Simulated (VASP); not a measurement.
Output of a VASP run:

### OSZICAR
```
       N       E                     dE             d eps       ncg     rms          rms(c)
DAV:   1     0.730226643472E+02    0.73023E+02   -0.67444E+03  1948   0.774E+02
DAV:   2    -0.140314472652E+02   -0.87054E+02   -0.84952E+02  2441   0.170E+02
DAV:   3    -0.167767536437E+02   -0.27453E+01   -0.27315E+01  2182   0.343E+01
DAV:   4    -0.168159312134E+02   -0.39178E-01   -0.39174E-01  2821   0.429E+00
DAV:   5    -0.168160996541E+02   -0.16844E-03   -0.16844E-03  2245   0.222E-01    0.129E+01
DAV:   6    -0.164916065627E+02    0.32449E+00   -0.24740E+00  1909   0.147E+01    0.837E+00
DAV:   7    -0.163742882216E+02    0.11732E+00   -0.62091E-01  1937   0.807E+00    0.361E+00
DAV:   8    -0.163396786049E+02    0.34610E-01   -0.78990E-02  2140   0.243E+00    0.923E-01
DAV:   9    -0.163375137831E+02    0.21648E-02   -0.97957E-03  2063   0.884E-01    0.443E-01
DAV:  10    -0.163374978758E+02    0.15907E-04   -0.15400E-03  2147   0.311E-01    0.996E-02
DAV:  11    -0.163374465730E+02    0.51303E-04   -0.21165E-04  2098   0.133E-01    0.418E-02
DAV:  12    -0.163374472107E+02   -0.63766E-06   -0.21309E-05  2231   0.308E-02    0.286E-02
DAV:  13    -0.163374459285E+02    0.12821E-05   -0.27071E-06  1474   0.130E-02    0.818E-03
DAV:  14    -0.163374453831E+02    0.54548E-06   -0.19179E-06  1099   0.123E-02
   1 F= -.16337445E+02 E0= -.16317405E+02  d E =-.400816E-01
```

File OUTCAR:
```
------------------------ aborting loop because EDIFF is reached ----------------------------------------
  FORCE on cell =-STRESS in cart. coord.  units (eV):
  Direction    XX          YY          ZZ          XY          YZ          ZX
  --------------------------------------------------------------------------------------
  Total       -1.5203215     -1.5203224     -1.9437542      0.0000000      0.0000000      0.0000000
  in kB      -31.6119811    -31.6119987    -40.4163982      0.0000000      0.0000000      0.0000000
  external PRESSURE =     -34.5467927 kB  Pullay stress =       0.0000000 kB
  volume of cell :       77.05
      direct lattice vectors                 reciprocal lattice vectors
     4.035638000  0.000000000  0.000000000     0.247792295  0.143062908  0.000000000
    -2.017819000  3.494966000  0.000000000     0.000000000  0.286125816  0.000000000
     0.000000000  0.000000000  5.463100000     0.000000000  0.000000000  0.183046256
  FREE ENERGIE OF THE ION-ELECTRON SYSTEM (eV)
  ---------------------------------------------------
  free  energy   TOTEN  =       -16.3374453831 eV

  energy  without entropy=      -16.2973637438  energy(sigma->0) =      -16.31740456
```
(Selected blocks of OUTCAR.)

File POSCAR:
```
Te2Pt
1
    4.0356380000     0.0000000000     0.0000000000
   -2.0178190000     3.4949660000     0.0000000000
    0.0000000000     0.0000000000     5.4631000000
Te Pt
2 1
Direct
  0.6666670000   0.3333330000   0.7508600000
  0.3333330000   0.6666670000   0.2491400000
  0.0000000000   0.0000000000   0.0000000000
```

Reconstruct the remaining input files.

This is not unique; one that fits is the input of the run itself, LDA (Ceperley-Alder, Perdew-Zunger), plane waves, VASP's LDA PAW potentials (set 64).

**KPOINTS**
```
Automatic mesh
0
G
  9 9 6
0 0 0
```

INCAR:
```
LREAL = .FALSE.   # projection in real space or not
ALGO = Normal
SYSTEM = Te2Pt
PREC = Accurate
LASPH = .TRUE.
LMAXMIX = 6
NELM = 100   # most electronic steps
LWAVE = .FALSE.
LCHARG = .FALSE.
ENCUT = 300
EDIFF = 1E-6
SIGMA = 0.1   # width (eV)
ISIF = 2
ISMEAR = -1   # Fermi-Dirac
```

POTCAR, in this order: Te Pt (LDA.64 set). Program: vasp_std.

At this cut-off the stress carries a Pulay error, which pulls relaxed volumes low.

The structure comes from a computed database's Te2Pt entry; how it stands against other phases isn't given here. The cell was not relaxed at this level. The run is one of a series of settings (GGA removed, POTCAR Te Pt (LDA.64 set) against the base run), some of them coarse on purpose.
